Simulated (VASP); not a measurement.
# BRh (Cmmm) in VASP: single point with PBE

Aim: the single point of BRh with PBE.

All numbers are computed with VASP 6.6.1; they aren't measurements. Logs are shortened: lines on timing, memory, paths and dates and some standing lists are left out, and cuts for length are marked.

**1. The cell of the first run**

It takes space group Cmmm (No. 65, orthorhombic). Conventional cell: a = 2.918 Å, b = 3.127 Å, c = 2.945 Å, α = 90.00°, β = 90.00°, γ = 90.00°. Within 2.0 Å of B (site symmetry mmm) lie 2 Rh at 1.47 Å. Within 2.0 Å of Rh (site symmetry mmm) lie 2 B at 1.47 Å.

The cell was generated, and may not be a known phase.

**2. Single point, PBE**

Contents of INCAR:

```
  ALGO = Normal
  EDIFF = 1E-6
  ENCUT = 500
  GGA = PE
  GGA_COMPAT = F
  ISIF = 2
  ISMEAR = 0
  LASPH = T
  LCHARG = F
  LREAL = F
  LWAVE = F
  NBANDS = 16
  NELM = 120
  PREC = Accurate
  SIGMA = 0.1
```

Contents of KPOINTS:

```
k-points
0
Gamma
  8 8 6
```

Contents of POSCAR:

```
BRh
1.0
    1.4589319100     -1.5632532900      0.0000000000
    1.4589319100      1.5632532900      0.0000000000
    0.0000000000      0.0000000000      2.9447067600
B Rh
1 1
Direct
    0.5000000000      0.5000000000      0.0000000000
    0.5000000000      0.5000000000      0.5000000000
```

Potentials or basis: VASP PAW PBE potentials, release 64 (B, Rh_pv).

Launch:

```console
cat potpaw_PBE.64/B/POTCAR potpaw_PBE.64/Rh_pv/POTCAR > POTCAR
mpirun -np 1 vasp_std > vasp.out
```

OUTCAR:

```text
EDIFF = 1E-6
   ENCUT = 500
   GGA = PE
   ISIF = 2
   ISMEAR = 0
   LASPH = T
   LREAL = F
   NELM = 120
   PREC = Accurate

 ion  position               nearest neighbor table
   1  0.500  0.500  0.000-   2 1.47   2 1.47   2 2.60   2 2.60   2 2.60   2 2.60   2 2.60   2 2.60
                             2 2.60   2 2.60
   2  0.500  0.500  0.500-   1 1.47   1 1.47   1 2.60   1 2.60   1 2.60   1 2.60   1 2.60   1 2.60
                             1 2.60   1 2.60

  LATTYP: Found a base centered orthorhombic cell.
 ALAT       =     2.9178638200
 B/A-ratio  =     1.0715053110
 C/A-ratio  =     1.0091995177

  Lattice vectors:

 A1 = (   1.4589319100,  -1.5632532900,   0.0000000000)
 A2 = (   1.4589319100,   1.5632532900,   0.0000000000)
 A3 = (   0.0000000000,   0.0000000000,   2.9447067600)

Analysis of symmetry for initial positions (statically):
=====================================================================
 Subroutine PRICEL returns:
 Original cell was already a primitive cell.

 Routine SETGRP: Setting up the symmetry group for a
 base centered orthorhombic supercell.

 Subroutine GETGRP returns: Found  8 space group operations
 (whereof  8 operations were pure point group operations)
 out of a pool of  8 trial point group operations.

The static configuration has the point symmetry D_2h.

Analysis of symmetry for dynamics (positions and initial velocities):
=====================================================================
 Subroutine PRICEL returns:
 Original cell was already a primitive cell.

 Routine SETGRP: Setting up the symmetry group for a
 base centered orthorhombic supercell.

 Subroutine GETGRP returns: Found  8 space group operations
 (whereof  8 operations were pure point group operations)
 out of a pool of  8 trial point group operations.

The dynamic configuration has the point symmetry D_2h.

 Subroutine INISYM returns: Found  8 space group operations
 (whereof  8 operations are pure point group operations),
 and found     1 'primitive' translations

----------------------------------------------------------------------------------------

                                     Primitive cell

  volume of cell :      13.4319

  direct lattice vectors                    reciprocal lattice vectors
[... 84 lines left out ...]
   LASPH  =      T    aspherical Exc in radial PAW
   ENCUT  =  500.0 eV  36.75 Ry    6.06 a.u.   3.90  3.90  5.37*2*pi/ulx,y,z
   NELM   =    120;   NELMIN=  2; NELMDL= -5     # of ELM steps
   EDIFF  = 0.1E-05   stopping-criterion for ELM
   LREAL  =      F    real-space projection
   EDIFFG = 0.1E-04   stopping-criterion for IOM
   NSW    =      0    number of steps for IOM
   IBRION =     -1    ionic relax: 0-MD 1-quasi-New 2-CG
   NFREE  =      0    steps in history (QN), initial steepest desc. (CG)
   ISIF   =      2    stress and relaxation
   ISYM   =      2    0-nonsym 1-usesym 2-fastsym
   POTIM  = 0.5000    time-step for ionic-motion
   TEBEG  =    0.0;   TEEND  =   0.0 temperature during run
   PSTRESS=    0.0 pullay stress
   NELECT =      18.0000    total number of electrons
   NUPDOWN=      -1.0000    fix difference up-down
   EMIN   =  10.00;   EMAX   =-10.00  energy-range for DOS
   EFERMI =   0.00;   METHOD = LEGACY
   ISMEAR =     0;   SIGMA  =   0.10  broadening in eV -4-tet -1-fermi 0-gaus
   EFERMI_NEDOS =   21; number of points for ismear=-14 and -15
   IALGO  =     38    algorithm
   IMIX   =      4    mixing-type and parameters
     AMIX     =   0.40;   BMIX     =  1.00
     AMIX_MAG =   1.60;   BMIX_MAG =  1.00
  volume/ion in A,a.u.               =       6.72        45.32
  Fermi-wavevector in a.u.,A,eV,Ry     =   1.804902  3.410769 44.323287  3.257670
  Thomas-Fermi vector in A             =   2.864710
   LORBIT       =      0    0 simple, 1 ext, 2 COOP (PROOUT), +10 PAW based schemes
   GGA     = PE    functional components
   LHFCALC =     F    Hartree Fock is set to
   AEXX    =    0.0000 exact exchange contribution
   IVDW    =     0    specifies the selected vdW correction
   LEPSILON=     F    determine dielectric tensor
   LRPA    =     F    only Hartree local field effects (RPA)
 non-spin polarized calculation
 Gauss-broadening in eV      SIGMA  =   0.10
  energy-cutoff  :      500.00
  volume of cell :       13.43
 maximum number of plane-waves:       360
   NGX =  7   NGY =  7   NGZ = 11

 number of electron      17.9999996 magnetization

 Free energy of the ion-electron system (eV)
  ---------------------------------------------------
  ext. energy  EPLUGINS =         0.00000000
  ---------------------------------------------------
  free energy    TOTEN  =         1.72964332 eV

  energy without entropy =        1.73397435  energy(sigma->0) =        1.73180884

 E-fermi :  19.2113     XC(G=0): -15.7324

 val. band max:       19.2086346016   @ k =   0.1250   0.0000   0.0000
 cond. band min:      19.2316538899   @ k =   0.1250   0.0000   0.1667
 fundamental gap:      0.0230192883
 Fermi energy:        19.2113351411

 k-point     1 :       0.0000    0.0000    0.0000
  band No.  band energies     occupation
      1     -32.4882      2.00000
      2     -28.6096      2.00000
      3     -28.4773      2.00000
      4       2.8221      2.00000
      5       7.9752      2.00000
      6       8.2988      2.00000
[... 433 lines left out ...]
      3     -28.3898      2.00000
      4       4.5576      2.00000
      5       8.6796      2.00000
      6      10.2407      2.00000
[... 8 lines left out ...]
     15      38.5005      0.00000
     16      40.1458      0.00000

 [... further k-points ...]

------------------------ aborting loop because EDIFF is reached ----------------------------------------

  FORCE on cell =-STRESS in cart. coord.  units (eV):
  Direction    XX          YY          ZZ          XY          YZ          ZX
  --------------------------------------------------------------------------------------
  -------------------------------------------------------------------------------------
  Total       28.4903775     29.1988335     74.8611328      0.0000000      0.0000000      0.0000000
  in kB     3398.3833100   3482.8892089   8929.5701438      0.0000000      0.0000000      0.0000000
  external PRESSURE =    5270.2808876 kB  Pullay stress =       0.0000000 kB

 VOLUME and BASIS-vectors are now :
 -----------------------------------------------------------------------------
  energy-cutoff  :      500.00
  volume of cell :       13.43
      direct lattice vectors                 reciprocal lattice vectors
     1.458931910 -1.563253290  0.000000000     0.342716474 -0.319845801  0.000000000
     1.458931910  1.563253290  0.000000000     0.342716474  0.319845801  0.000000000
     0.000000000  0.000000000  2.944706760     0.000000000  0.000000000  0.339592388

 POSITION                                       TOTAL-FORCE (eV/Angst)
 -----------------------------------------------------------------------------------
      1.45893      0.00000      0.00000        -0.000000      0.000000      0.000000
      1.45893      0.00000      1.47235         0.000000     -0.000000      0.000000
 -----------------------------------------------------------------------------------
    total drift:                                0.000000      0.000000      0.000000

  FREE ENERGIE OF THE ION-ELECTRON SYSTEM (eV)
  ---------------------------------------------------
  free  energy   TOTEN  =         1.7296433207 eV

  energy  without entropy=        1.7339743503  energy(sigma->0) =        1.73180884
```

OSZICAR:

```text
N       E                     dE             d eps       ncg     rms          rms(c)
DAV:   1     0.155279237834E+03    0.15528E+03   -0.11123E+04  2744   0.130E+03
DAV:   2     0.284326371716E+01   -0.15244E+03   -0.14675E+03  3144   0.367E+02
DAV:   3     0.461220290706E+00   -0.23820E+01   -0.23798E+01  3480   0.493E+01
DAV:   4     0.454107087876E+00   -0.71132E-02   -0.71124E-02  3200   0.276E+00
DAV:   5     0.454062544453E+00   -0.44543E-04   -0.44544E-04  3184   0.192E-01    0.441E+01
DAV:   6     0.156818570307E+01    0.11141E+01   -0.23973E+00  3232   0.154E+01    0.218E+01
DAV:   7     0.169758631666E+01    0.12940E+00   -0.59063E-01  2944   0.936E+00    0.115E+01
DAV:   8     0.172468301256E+01    0.27097E-01   -0.98513E-02  3344   0.256E+00    0.449E-01
DAV:   9     0.172942504201E+01    0.47420E-02   -0.85105E-03  3128   0.908E-01    0.161E-01
DAV:  10     0.172962896779E+01    0.20393E-03   -0.54762E-04  3312   0.252E-01    0.518E-02
DAV:  11     0.172963829938E+01    0.93316E-05   -0.19904E-05  2880   0.463E-02    0.126E-02
DAV:  12     0.172964354915E+01    0.52498E-05   -0.74920E-06  3360   0.295E-02    0.470E-03
DAV:  13     0.172964332071E+01   -0.22844E-06   -0.51009E-07  1504   0.772E-03
   1 F= 0.17296433E+01 E0= 0.17318088E+01  d E =-.433103E-02
```

stdout:

```text
POSCAR found type information on POSCAR B Rh
 POSCAR found :  2 types and       2 ions
 scaLAPACK will be used
 LDA part: xc-table for (Slater+PW92), standard interpolation
 POSCAR, INCAR and KPOINTS ok, starting setup
 FFT: planning ... GRIDC
 FFT: planning ... GRID_SOFT
 FFT: planning ... GRID
 WAVECAR not read
 entering main loop
```

Run time: 6.7 s. Hardware: 1 thread of Intel Xeon (Emerald Rapids), shared host; peak memory 0.13 GiB.

What came out:

```
Free energy            : 1.7296 eV
Pressure               : 527.0 GPa
Band gap on the k mesh : zero (bands 9 and 10 overlap by 6.25 eV)
```

Caveat: the k points lie up to 0.37 Å⁻¹ apart, too coarse for converged energies and pressures of a metal; atoms lie so close that the PAW spheres overlap strongly, which falsifies energies and pressures.

The gap in the log of VASP goes by the Fermi energy; the results here count the filled bands.